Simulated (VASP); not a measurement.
# LuSnAs (P1) in VASP: single point with r2SCAN

Aim: the single point of LuSnAs with r2SCAN.

Program: VASP 6.6.1. These are calculated values, not measurements. Logs are shortened: lines on timing, memory, paths and dates and some standing lists are left out, and cuts for length are marked.

## Step 1: Starting point

The typed cell holds 3 atoms: a = 4.698 Å, b = 4.699 Å, c = 4.769 Å, α = 59.96°, β = 60.35°, γ = 60.04°.

The cell was built by a generator and needn't be a form met in nature.

## Step 2: Single point, r2SCAN

Contents of POSCAR:

```
LuSnAs
1.0
    0.0029843800      3.3261507700      3.3172993200
    3.3370139600      0.0122144200      3.3080702900
    3.3822811100      3.3621899000     -0.0330537400
Sn Lu As
1 1 1
Direct
    0.0204990000      0.0206960000      0.8944390000
    0.5045450000      0.5296310000      0.5016220000
    0.1899790000      0.2533420000      0.2920630000
```

Contents of INCAR.step1:

```
SYSTEM = LuSnAs
PREC = Accurate
ENCUT = 520
ISMEAR = -5
SIGMA = 0.1181
LREAL = .False.
LASPH = .True.
NELM = 100
NBANDS = 29
GGA = PE
ALGO = Normal
EDIFF = 1E-4
LWAVE = .True.
LCHARG = .False.
```

Contents of INCAR.step2:

```
SYSTEM = LuSnAs
PREC = Accurate
ENCUT = 520
EDIFF = 1E-6
ISMEAR = -1
SIGMA = 0.1181
LREAL = .False.
LASPH = .True.
NELM = 100
ALGO = Normal
ISIF = 2
LWAVE = .False.
LCHARG = .False.
METAGGA = R2SCAN
LMIXTAU = .True.
LORBIT = 10
NBANDS = 29
ISTART = 1
```

Contents of KPOINTS:

```
Automatic mesh
0
Gamma
  5 5 5
  0.5 0 0.5
```

Potentials or basis: VASP PAW PBE potentials, release 64 (Sn_d, Lu, As).

Started as:

```bash
> cat potpaw_PBE.64/Sn_d/POTCAR potpaw_PBE.64/Lu/POTCAR potpaw_PBE.64/As/POTCAR > POTCAR
> cp INCAR.step1 INCAR
> mpirun -np 1 vasp_std > vasp.out
> cp INCAR.step2 INCAR
> mpirun -np 1 vasp_std > vasp.out
```

OUTCAR:

```text
SYSTEM = LuSnAs
   PREC = Accurate
   ENCUT = 520
   EDIFF = 1E-6
   ISMEAR = -1
   LREAL = .False.
   LASPH = .True.
   NELM = 100
   ISIF = 2
   METAGGA = R2SCAN
   LORBIT = 10
   ISTART = 1

 ion  position               nearest neighbor table
   1  0.020  0.021  0.894-   3 2.35   2 2.98   3 3.00   2 3.05   3 3.14   3 3.24   2 3.34   2 3.40
                             2 3.67   2 3.77
   2  0.505  0.530  0.502-   3 2.64   3 2.79   1 2.98   1 3.05   3 3.09   3 3.10   1 3.34   1 3.40
                             1 3.67   1 3.77
   3  0.190  0.253  0.292-   1 2.35   2 2.64   2 2.79   1 3.00   2 3.09   2 3.10   1 3.14   1 3.24

  LATTYP: Found a triclinic cell.
 ALAT       =     8.1360797392
 B/A-ratio  =     0.5773829507
 C/A-ratio  =     0.8255348195
 COS(alpha) =     0.0012765510
 COS(beta)  =     0.4083196356
 COS(gamma) =     0.8658275398

  Lattice vectors:

 A1 = (  -3.3399983400,  -3.3383651900,  -6.6253696100)
 A2 = (  -0.0029843800,  -3.3261507700,  -3.3172993200)
 A3 = (  -6.7163106900,  -0.0482535500,   0.0422827700)

Analysis of symmetry for initial positions (statically):
=====================================================================
 Subroutine PRICEL returns:
 Original cell was already a primitive cell.

 Routine SETGRP: Setting up the symmetry group for a
 triclinic supercell.

 Subroutine GETGRP returns: Found  1 space group operations
 (whereof  1 operations were pure point group operations)
 out of a pool of  2 trial point group operations.

The static configuration has the point symmetry C_1 .

Analysis of symmetry for dynamics (positions and initial velocities):
=====================================================================
 Subroutine PRICEL returns:
 Original cell was already a primitive cell.

 Routine SETGRP: Setting up the symmetry group for a
 triclinic supercell.

 Subroutine GETGRP returns: Found  1 space group operations
 (whereof  1 operations were pure point group operations)
 out of a pool of  2 trial point group operations.

The dynamic configuration has the point symmetry C_1 .

 Subroutine INISYM returns: Found  1 space group operations
 (whereof  1 operations are pure point group operations),
 and found     1 'primitive' translations

----------------------------------------------------------------------------------------

                                     Primitive cell

  volume of cell :      74.6314

[... 97 lines left out ...]
   ISYM   =      2    0-nonsym 1-usesym 2-fastsym
   POTIM  = 0.5000    time-step for ionic-motion
   TEBEG  =    0.0;   TEEND  =   0.0 temperature during run
   PSTRESS=    0.0 pullay stress
   NELECT =      44.0000    total number of electrons
   NUPDOWN=      -1.0000    fix difference up-down
   EMIN   =  10.00;   EMAX   =-10.00  energy-range for DOS
   EFERMI =   0.00;   METHOD = LEGACY
   ISMEAR =    -1;   SIGMA  =   0.12  broadening in eV -4-tet -1-fermi 0-gaus
   EFERMI_NEDOS =   21; number of points for ismear=-14 and -15
   IALGO  =     38    algorithm
   IMIX   =      4    mixing-type and parameters
     AMIX     =   0.40;   BMIX     =  1.00
     AMIX_MAG =   1.60;   BMIX_MAG =  1.00
  volume/ion in A,a.u.               =      24.88       167.88
  Fermi-wavevector in a.u.,A,eV,Ry     =   1.372730  2.594084 25.638666  1.884389
  Thomas-Fermi vector in A             =   2.498311
   LORBIT       =     10    0 simple, 1 ext, 2 COOP (PROOUT), +10 PAW based schemes
   METAGGA = R2SCAN    functional components
   LHFCALC =     F    Hartree Fock is set to
   AEXX    =    0.0000 exact exchange contribution
   IVDW    =     0    specifies the selected vdW correction
   LEPSILON=     F    determine dielectric tensor
   LRPA    =     F    only Hartree local field effects (RPA)
 non-spin polarized calculation
  energy-cutoff  :      520.00
  volume of cell :       74.63
 maximum number of plane-waves:      2025
   NGX = 17   NGY = 17   NGZ = 17

 number of electron      44.0000000 magnetization

 Free energy of the ion-electron system (eV)
  ---------------------------------------------------
  ext. energy  EPLUGINS =         0.00000000
  ---------------------------------------------------
  free energy    TOTEN  =       -77.67907599 eV

  energy without entropy =      -77.62489004  energy(sigma->0) =      -77.65198302

 E-fermi :   5.5103     XC(G=0): -11.1088

 val. band max:        5.4519003397   @ k =  -0.1000   0.0000   0.3000
 cond. band min:       5.5847745695   @ k =   0.3000   0.2000   0.1000
 fundamental gap:      0.1328742298
 Fermi energy:         5.5102734235

 k-point     1 :       0.1000    0.0000    0.1000
  band No.  band energies     occupation
      1     -53.0225      2.00000
      2     -23.0907      2.00000
      3     -23.0811      2.00000
      4     -23.0523      2.00000
      5     -16.6475      2.00000
      6     -16.5197      2.00000
[... 757 lines left out ...]
     28      10.3673      0.00000
     29      11.0727      0.00000

 [... further k-points ...]

------------------------ aborting loop because EDIFF is reached ----------------------------------------

  FORCE on cell =-STRESS in cart. coord.  units (eV):
  Direction    XX          YY          ZZ          XY          YZ          ZX
  --------------------------------------------------------------------------------------
  -------------------------------------------------------------------------------------
  Total        6.5034109      5.5321008      3.8308058     -0.7710487     -1.7051624     -3.0007010
  in kB      139.6144477    118.7624802     82.2392822    -16.5527811    -36.6062224    -64.4186908
  external PRESSURE =     113.5387367 kB  Pullay stress =       0.0000000 kB

 VOLUME and BASIS-vectors are now :
 -----------------------------------------------------------------------------
  energy-cutoff  :      520.00
  volume of cell :       74.63
      direct lattice vectors                 reciprocal lattice vectors
     0.002984380  3.326150770  3.317299320    -0.149036046  0.151399130  0.149781011
     3.337013960  0.012214420  3.308070290     0.150919540 -0.150340768  0.150606145
     3.382281110  3.362189900 -0.033053740     0.146890265  0.148195077 -0.148722650

 POSITION                                       TOTAL-FORCE (eV/Angst)
 -----------------------------------------------------------------------------------
      3.09437      3.07571      0.10690         2.389647      2.441259     -1.489133
      3.46552      3.37121      3.40920        -0.343487     -0.927485     -1.075575
      1.83381      1.61696      1.45864        -2.046160     -1.513773      2.564709
 -----------------------------------------------------------------------------------
    total drift:                                0.008789     -0.011294      0.005736

  FREE ENERGIE OF THE ION-ELECTRON SYSTEM (eV)
  ---------------------------------------------------
  free  energy   TOTEN  =       -77.6790759887 eV

  energy  without entropy=      -77.6248900423  energy(sigma->0) =      -77.65198302

 total charge

# of ion       s       p       d       f       tot
--------------------------------------------------
    1        1.231   1.257  10.014   0.000  12.501
    2        2.229   6.050   0.877  13.997  23.152
    3        1.254   1.637   0.065   0.000   2.956
--------------------------------------------------
tot          4.714   8.944  10.956  13.997  38.610
```

OUTCAR.step1:

```text
SYSTEM = LuSnAs
   PREC = Accurate
   ENCUT = 520
   ISMEAR = -5
   LREAL = .False.
   LASPH = .True.
[... 1002 lines left out ...]
      3.09437      3.07571      0.10690         2.594115      2.550894     -1.675614
      3.46552      3.37121      3.40920        -0.361288     -0.924780     -1.047947
      1.83381      1.61696      1.45864        -2.232827     -1.626115      2.723561
 -----------------------------------------------------------------------------------
    total drift:                               -0.001271      0.001305      0.005241

  FREE ENERGIE OF THE ION-ELECTRON SYSTEM (eV)
  ---------------------------------------------------
  free  energy   TOTEN  =       -12.9714075536 eV

  energy  without entropy=      -12.9714075536  energy(sigma->0) =      -12.97140755
```

OSZICAR.step1:

```text
N       E                     dE             d eps       ncg     rms          rms(c)
DAV:   1     0.296624930421E+03    0.29662E+03   -0.18185E+04  4922   0.419E+03
DAV:   2     0.254412455772E+02   -0.27118E+03   -0.26367E+03  3895   0.613E+02
DAV:   3    -0.101560894091E+02   -0.35597E+02   -0.35030E+02  4471   0.144E+02
DAV:   4    -0.134079387517E+02   -0.32518E+01   -0.32140E+01  6824   0.349E+01
DAV:   5    -0.134904031377E+02   -0.82464E-01   -0.82410E-01  4512   0.475E+00    0.662E+00
DAV:   6    -0.130224915950E+02    0.46791E+00   -0.90899E-01  6827   0.219E+01    0.334E+00
DAV:   7    -0.129744530182E+02    0.48039E-01   -0.44592E-01  5028   0.440E+00    0.110E+00
DAV:   8    -0.129711752124E+02    0.32778E-02   -0.57002E-02  5585   0.269E+00    0.273E-01
DAV:   9    -0.129712667745E+02   -0.91562E-04   -0.47685E-03  5223   0.845E-01    0.104E-01
DAV:  10    -0.129713868919E+02   -0.12012E-03   -0.61423E-04  4749   0.187E-01    0.498E-02
DAV:  11    -0.129714075536E+02   -0.20662E-04   -0.45698E-05  2492   0.782E-02
   1 F= -.12971408E+02 E0= -.12971408E+02  d E =0.000000E+00
```

Wall time 5 min (1 thread of Intel Xeon Platinum 8488C (Sapphire Rapids), shared host); peak memory 0.33 GiB.

Results:

```yaml
Free_energy: -77.6791 eV
Pressure: 11.4 GPa
Largest_force: 3.727 eV/Å
Band_gap_on_the_k_mesh: none (metal or under the smearing width)
Valence_electrons_inside_the_program's_atomic_spheres: Sn 12.50; Lu 23.15; As 2.96
```

Forces on the atoms (eV/Å):
```
Sn   2.390  2.441 -1.489
Lu  -0.343 -0.927 -1.076
As  -2.046 -1.514  2.565
```

Stress tensor (GPa, compression positive):
```
13.96 -1.66 -6.44
-1.66 11.88 -3.66
-6.44 -3.66  8.22
```

Levels at points of the mesh, in eV from the Fermi level:
```
           k point  band 19  band 20  band 21  band 22  band 23  band 24  band 25  band 26
(0.50, 0.00, 0.50)    -3.99    -3.83    -2.60    -1.14     1.92     2.11     2.63     3.53
```

Caveat: the PAW data sets were made with another functional, which shifts forces and pressure a little; tetrahedron occupations give inexact forces and stress in metals.
